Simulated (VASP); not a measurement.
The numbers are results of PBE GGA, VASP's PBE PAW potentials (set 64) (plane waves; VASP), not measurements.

The input files of a VASP run:

File KPOINTS:
```
kpoints
0
gamma
  10 10 4
0 0 0
```

### INCAR
```
SYSTEM = BN
PREC = Accurate
ENCUT = 600
EDIFF = 1E-7
NELM = 100
ALGO = Normal
LREAL = .FALSE.
LASPH = .TRUE.
ISMEAR = 0
SIGMA = 0.05
GGA = PE
LWAVE = .FALSE.
LCHARG = .FALSE.
ISIF = 2
```

### POSCAR
```
BN
2.484660
  0.5056780329  -0.8627223004   0.0000000000
  0.5056780329   0.8627223004   0.0000000000
  0.0000000000   0.0000000000   3.0782197751
B N
2 2
Cartesian
  0.5056780329   0.2875746753   0.7695549438
  0.5056780329  -0.2875746753   2.3086648313
  0.5056780329  -0.2875746753   0.7695549438
  0.5056780329   0.2875746753   2.3086648313
```

POTCAR, in this order: B N (PBE.64 set). Program: vasp_std.

Output

OSZICAR:
```
       N       E                     dE             d eps       ncg     rms          rms(c)
DAV:   1     0.783547284021E+02    0.78355E+02   -0.88259E+03  2248   0.136E+03
DAV:   2    -0.331182177709E+02   -0.11147E+03   -0.10188E+03  3228   0.292E+02
DAV:   3    -0.389244616769E+02   -0.58062E+01   -0.57591E+01  2848   0.703E+01
DAV:   4    -0.389990267282E+02   -0.74565E-01   -0.74486E-01  2764   0.836E+00
DAV:   5    -0.390002718799E+02   -0.12452E-02   -0.12449E-02  2852   0.110E+00    0.114E+01
DAV:   6    -0.356165166380E+02    0.33838E+01   -0.82790E+00  2664   0.249E+01    0.511E+00
DAV:   7    -0.352848616210E+02    0.33166E+00   -0.55488E-01  2832   0.679E+00    0.316E+00
DAV:   8    -0.351870666481E+02    0.97795E-01   -0.36294E-01  2800   0.461E+00    0.480E-01
DAV:   9    -0.351833462158E+02    0.37204E-02   -0.17438E-02  2644   0.121E+00    0.195E-01
DAV:  10    -0.351849136780E+02   -0.15675E-02   -0.16417E-03  2664   0.361E-01    0.445E-02
DAV:  11    -0.351850974644E+02   -0.18379E-03   -0.18892E-04  2788   0.137E-01    0.260E-02
DAV:  12    -0.351851122915E+02   -0.14827E-04   -0.55331E-05  2584   0.651E-02    0.401E-03
DAV:  13    -0.351851126305E+02   -0.33902E-06   -0.21719E-06  2880   0.132E-02    0.141E-03
DAV:  14    -0.351851127604E+02   -0.12996E-06   -0.25854E-07  2476   0.487E-03    0.456E-04
DAV:  15    -0.351851127650E+02   -0.45909E-08   -0.15575E-08  2004   0.137E-03
   1 F= -.35185113E+02 E0= -.35185113E+02  d E =-.904657E-11
```

File OUTCAR:
```
------------------------ aborting loop because EDIFF is reached ----------------------------------------
  FORCE on cell =-STRESS in cart. coord.  units (eV):
  Direction    XX          YY          ZZ          XY          YZ          ZX
  --------------------------------------------------------------------------------------
  Total        0.5009342      3.0957882      0.0495405      0.0000000      0.0000000      0.0000000
  in kB       19.4811972    120.3943728      1.9266176      0.0000000      0.0000000      0.0000000
  external PRESSURE =      47.2673959 kB  Pullay stress =       0.0000000 kB
  volume of cell :       41.20
      direct lattice vectors                 reciprocal lattice vectors
     1.256437981 -2.143571591  0.000000000     0.397950402 -0.233255564  0.000000000
     1.256437981  2.143571591  0.000000000     0.397950402  0.233255564  0.000000000
     0.000000000  0.000000000  7.648329546     0.000000000  0.000000000  0.130747504
  FREE ENERGIE OF THE ION-ELECTRON SYSTEM (eV)
  ---------------------------------------------------
  free  energy   TOTEN  =       -35.1851127650 eV

  energy  without entropy=      -35.1851127650  energy(sigma->0) =      -35.18511277
```
(Selected blocks of OUTCAR.)

File OUTCAR:
```
 val. band max:        1.2068106333   @ k =   0.4000   0.3000   0.0000

 cond. band min:       5.7523237444   @ k =   0.5000  -0.0000   0.0000


 Fermi energy:         1.4145545948

 k-point     1 :       0.0000    0.0000    0.0000
  band No.  band energies     occupation
      1     -16.5161      2.00000
      2     -16.4254      2.00000
      3      -4.5214      2.00000
      4      -3.5173      2.00000
      5      -0.0880      2.00000
      6      -0.0801      2.00000
      7      -0.0221      2.00000
      8      -0.0145      2.00000
      9       5.8743      0.00000
     10       9.9393      0.00000
     11      12.4258      0.00000
     12      12.7972      0.00000

 k-point     2 :       0.1000    0.0000    0.0000
  band No.  band energies     occupation
      1     -16.3229      2.00000
      2     -16.2344      2.00000
      3      -4.2560      2.00000
      4      -3.2674      2.00000
      5      -0.8728      2.00000
      6      -0.8687      2.00000
      7      -0.3968      2.00000
      8      -0.3877      2.00000
      9       6.2192      0.00000
     10      10.0151      0.00000
     11      12.5498      0.00000
     12      12.8266      0.00000

 k-point     3 :       0.2000    0.0000    0.0000
  band No.  band energies     occupation
      1     -15.7589      2.00000
      2     -15.6776      2.00000
      3      -3.4764      2.00000
      4      -2.7713      2.00000
      5      -2.7632      2.00000
      6      -2.5379      2.00000
      7      -1.2073      2.00000
      8      -1.1957      2.00000
      9       7.1409      0.00000
     10       9.9592      0.00000
     11      11.7720      0.00000
     12      12.2126      0.00000

 k-point     4 :       0.3000    0.0000    0.0000
  band No.  band energies     occupation
      1     -14.8889      2.00000
      2     -14.8203      2.00000
      3      -4.9746      2.00000
      4      -4.9591      2.00000
      5      -2.2482      2.00000
      6      -2.0337      2.00000
...
```

Without a dispersion term in the relaxation, distances and binding between the weakly bound layers, chains or molecules are unreliable, and so is what depends on them.

The compound is BN in the hex structure. This cell was strained or had an atom moved on purpose.
